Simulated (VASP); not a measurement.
Here is the system:

```
CELL_PARAMETERS angstrom
      1.75000    -3.03109     0.00000
      1.75000     3.03109     0.00000
      0.00000     0.00000     5.55000
ATOMIC_POSITIONS crystal
  Lu 0.35937 0.70920 0.25000
  Lu 0.66667 0.33333 0.75000
```

Level of theory: PBE GGA, VASP's PBE PAW potentials (set 64) (plane waves; VASP). Settings: 400 eV cut-off, 9×9×5 Γ-centred mesh, first-order Methfessel-Paxton smearing of 0.10 eV, potentials Lu_3.

Q: The ions, cell shape and volume are relaxed. Give the cell that the relaxation ends in.

A: 
```
CELL_PARAMETERS angstrom
      1.75984    -3.04983     0.00000
      1.76143     3.05077     0.00000
      0.00000     0.00000     5.48650
ATOMIC_POSITIONS crystal
  Lu 0.34655 0.68764 0.25000
  Lu 0.67949 0.35489 0.75000
```
Space group P6_3/mmc (194), at a tolerance of 0.03 Å.

Q: How do energy and volume change from the first to the last step?

A: The energy (σ→0) changes by -6.4 meV/atom and the volume by +0.1 %, in 9 ionic steps.

The compound is Lu in the hcp structure. In the starting cell atoms are displaced from their ideal sites. This run relaxes it. Symmetry was kept, so distortions that lower it aren't found.
